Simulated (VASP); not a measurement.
Write the native input for VASP 6.6.1 that does the following.

```yaml
Task: single point
Functional: PBEsol
Potentials_or_basis: VASP PAW PBE potentials, release 64 (Cd, Se, Zn, Te)
Cutoff: 520 eV
k_mesh: 6 × 6 × 1
Occupations: gaussian, width 0.02 eV
Spin: no spin polarisation
Dipole_correction: no
Further_INCAR_settings: LREAL = Auto; ALGO = Fast; EDIFF = 1e-07; NBANDS = 126
```

The structure of Zn7Cd5Te6Se6 (an interface model) lies in POSCAR:

```
Zn7Cd5Te6Se6
1.0
    4.3055731906      0.0000000000      0.0000000000
    0.0000000000      4.3055731906      0.0000000000
    0.0000000000      0.0000000000     36.5340000000
Cd Se Zn Te
5 6 7 6
Direct
    0.0000000000      0.0000000000      0.0000000000
    0.5000000000      0.5000000000      0.0833333333
    0.0000000000      0.0000000000      0.1666666667
    0.5000000000      0.5000000000      0.2500000000
    0.0000000000      0.0000000000      0.3333333333
    0.5000000000      0.0000000000      0.0416666667
    0.0000000000      0.5000000000      0.1250000000
    0.5000000000      0.0000000000      0.2083333333
    0.0000000000      0.5000000000      0.2916666667
    0.5000000000      0.0000000000      0.3750000000
    0.0000000000      0.5000000000      0.9583333333
    0.5000000000      0.5000000000      0.4166666667
    0.0000000000      0.0000000000      0.5000000000
    0.5000000000      0.5000000000      0.5833333333
    0.0000000000      0.0000000000      0.6666666667
    0.5000000000      0.5000000000      0.7500000000
    0.0000000000      0.0000000000      0.8333333333
    0.5000000000      0.5000000000      0.9166666667
    0.0000000000      0.5000000000      0.4583333333
    0.5000000000      0.0000000000      0.5416666667
    0.0000000000      0.5000000000      0.6250000000
    0.5000000000      0.0000000000      0.7083333333
    0.0000000000      0.5000000000      0.7916666667
    0.5000000000      0.0000000000      0.8750000000
```

The cell was built by a generator and needn't be a form met in nature.

These files were run (other wordings do the same):

INCAR

```
PREC = Accurate
ENCUT = 520
EDIFF = 1E-7
ISMEAR = 0
SIGMA = 0.02
LREAL = Auto
LASPH = T
NELM = 80
ALGO = Fast
ISIF = 2
LWAVE = F
LCHARG = F
GGA = PS
NBANDS = 126
```

KPOINTS

```
regular mesh
0
Gamma
  6 6 1
```

Potentials or basis: VASP PAW PBE potentials, release 64 (Cd, Se, Zn, Te).

Run with:

```console
$ cat potpaw_PBE.64/Cd/POTCAR potpaw_PBE.64/Se/POTCAR potpaw_PBE.64/Zn/POTCAR potpaw_PBE.64/Te/POTCAR > POTCAR
$ mpirun -np 1 vasp_std > vasp.out
```

Results of the run:

```yaml
Pressure: -0.9 GPa
Largest_force: 0.873 eV/Å
Band_gap_on_the_k_mesh: 0.72 eV, direct
```

Caveat: the PAW data sets were made with another functional, which shifts forces and pressure a little; spin-orbit coupling is left out, which moves the levels of the heavy elements.

Wall time 17 min on 1 thread of Intel(R) Xeon(R) 6975P-C (Granite Rapids), on a shared host, peak memory 0.93 GiB.
